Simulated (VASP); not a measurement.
Calculation: PBE GGA, VASP's PBE PAW potentials (set 64) (plane waves; VASP).

VASP input:

### POSCAR
```
Tl(100) slab
1
    3.5929932520     0.0000000000     0.0000000000
    0.0000000000     5.6297146985     0.0000000000
    0.0000000000     0.0000000000    31.1346780349
Tl
10
Direct
  0.5000000000   0.5000000000   0.3160188866
  0.0000000000   0.0000000000   0.2862544279
  0.0000000000   0.5000000000   0.4171102549
  0.5000000000   0.0000000000   0.3839719214
  0.5000000000   0.5000000000   0.5162533003
  0.0000000000   0.0000000000   0.4837466997
  0.0000000000   0.5000000000   0.6160280786
  0.5000000000   0.0000000000   0.5828897451
  0.5000000000   0.5000000000   0.7137455721
  0.0000000000   0.0000000000   0.6839811134
```

**KPOINTS**
```
Automatic mesh
0
Gamma
8 5 1
0 0 0
```

**INCAR**
```
ALGO = Normal
DIPOL = 0.5 0.5 0.5
EDIFF = 1E-6
ENCUT = 400
GGA = PE
IDIPOL = 3
ISMEAR = 1
LASPH = .True.
LCHARG = .False.
LDIPOL = .True.
LMAXMIX = 4
LORBIT = 11
LREAL = .False.
LVHAR = .True.
LWAVE = .False.
NELM = 100
NELMIN = 4
PREC = Normal
SIGMA = 0.1
SYSTEM = Tl(100) slab
```

POTCAR, in this order: Tl_d (PBE.64 set). Program: vasp_std. Read from the step before: WAVECAR.

The resulting files:

### OSZICAR
```
       N       E                     dE             d eps       ncg     rms          rms(c)
DAV:   1    -0.215617930706E+02   -0.21562E+02   -0.12353E-03  2624   0.378E-01    0.627E-02
DAV:   2    -0.215618924769E+02   -0.99406E-04   -0.48466E-03  2802   0.731E-01    0.764E-02
DAV:   3    -0.215610574714E+02    0.83501E-03   -0.11853E-03  2862   0.408E-01    0.619E-03
DAV:   4    -0.215610597584E+02   -0.22870E-05   -0.30307E-05  2626   0.243E-02    0.193E-03
DAV:   5    -0.215610603062E+02   -0.54786E-06   -0.19743E-06  1818   0.454E-03
   1 F= -.21561060E+02 E0= -.21561987E+02  d E =0.277985E-02
```

OUTCAR:
```
------------------------ aborting loop because EDIFF is reached ----------------------------------------
  FORCE on cell =-STRESS in cart. coord.  units (eV):
  Direction    XX          YY          ZZ          XY          YZ          ZX
  --------------------------------------------------------------------------------------
  Total       -2.0280556      0.5676451     -0.7830693      0.0000000      0.0000000      0.0000000
  in kB       -5.1594485      1.4441101     -1.9921572      0.0000000      0.0000000      0.0000000
  external PRESSURE =      -1.9024985 kB  Pullay stress =       0.0000000 kB
  volume of cell :      629.78
      direct lattice vectors                 reciprocal lattice vectors
     3.592993252  0.000000000  0.000000000     0.278319476  0.000000000  0.000000000
     0.000000000  5.629714698  0.000000000     0.000000000  0.177628895  0.000000000
     0.000000000  0.000000000 31.134678035     0.000000000  0.000000000  0.032118527
 POSITION                                       TOTAL-FORCE (eV/Angst)
 -----------------------------------------------------------------------------------
      1.79650      2.81486      9.83915         0.000000      0.000000      0.022016
      0.00000      0.00000      8.91244         0.000000      0.000000      0.014954
      0.00000      2.81486     12.98659         0.000000      0.000000     -0.017155
      1.79650      0.00000     11.95484         0.000000      0.000000      0.028336
      1.79650      2.81486     16.07338         0.000000      0.000000      0.002719
      0.00000      0.00000     15.06130         0.000000      0.000000     -0.002719
      0.00000      2.81486     19.17984         0.000000      0.000000     -0.028336
      1.79650      0.00000     18.14808         0.000000      0.000000      0.017155
      1.79650      2.81486     22.22224         0.000000      0.000000     -0.014954
      0.00000      0.00000     21.29553         0.000000      0.000000     -0.022016
 -----------------------------------------------------------------------------------
    total drift:                                0.000000      0.000000     -0.000000
  FREE ENERGIE OF THE ION-ELECTRON SYSTEM (eV)
  ---------------------------------------------------
  free  energy   TOTEN  =       -21.5610603062 eV

  energy  without entropy=      -21.5638401533  energy(sigma->0) =      -21.56198692

 total charge

# of ion       s       p       d       tot
------------------------------------------
    1        1.189   0.355   9.634  11.178
    2        1.216   0.311   9.639  11.165
    3        1.190   0.356   9.637  11.183
    4        1.183   0.369   9.635  11.186
    5        1.193   0.357   9.636  11.187
    6        1.193   0.357   9.636  11.187
    7        1.183   0.369   9.635  11.186
    8        1.190   0.356   9.637  11.183
    9        1.216   0.311   9.639  11.165
   10        1.189   0.355   9.634  11.178
--------------------------------------------------
tot         11.943   3.494  96.361 111.799
```
(Selected blocks of OUTCAR.)

### OUTCAR
```
 val. band max:        0.9654617119   @ k =   0.2500   0.2000   0.0000

 cond. band min:       1.0240012702   @ k =   0.2500   0.4000   0.0000


 Fermi energy:         1.0211258186

 k-point     1 :       0.0000    0.0000    0.0000
  band No.  band energies     occupation
      1     -10.7245      2.00000
      2     -10.7219      2.00000
      3     -10.6220      2.00000
      4     -10.5802      2.00000
      5     -10.5720      2.00000
      6     -10.5649      2.00000
      7     -10.5508      2.00000
      8     -10.5383      2.00000
      9     -10.5317      2.00000
     10     -10.5314      2.00000
     11     -10.5294      2.00000
     12     -10.4665      2.00000
     13     -10.4643      2.00000
     14     -10.4617      2.00000
     15     -10.4597      2.00000
     16     -10.4416      2.00000
     17     -10.4233      2.00000
     18     -10.4231      2.00000
     19     -10.4164      2.00000
     20     -10.4123      2.00000
     21     -10.3949      2.00000
     22     -10.3831      2.00000
     23     -10.3727      2.00000
     24     -10.3677      2.00000
     25     -10.3373      2.00000
     26     -10.3328      2.00000
     27     -10.3169      2.00000
     28     -10.3132      2.00000
     29     -10.3083      2.00000
     30     -10.3083      2.00000
     31     -10.3074      2.00000
     32     -10.2550      2.00000
     33     -10.2465      2.00000
     34     -10.2347      2.00000
     35     -10.2277      2.00000
     36     -10.2064      2.00000
     37     -10.1894      2.00000
     38     -10.1697      2.00000
     39     -10.1598      2.00000
     40     -10.1413      2.00000
     41     -10.1179      2.00000
     42     -10.0715      2.00000
     43     -10.0709      2.00000
     44     -10.0659      2.00000
     45     -10.0580      2.00000
     46     -10.0335      2.00000
     47     -10.0302      2.00000
     48     -10.0067      2.00000
     49      -9.9984      2.00000
     50      -9.9503      2.00000
     51      -8.2433      2.00000
...
```

Unless said otherwise, spin-orbit coupling is left out, though it shifts the bands of the heavy elements here.

The cell is a thin slab with vacuum, built from Tl (hcp): (100) face.
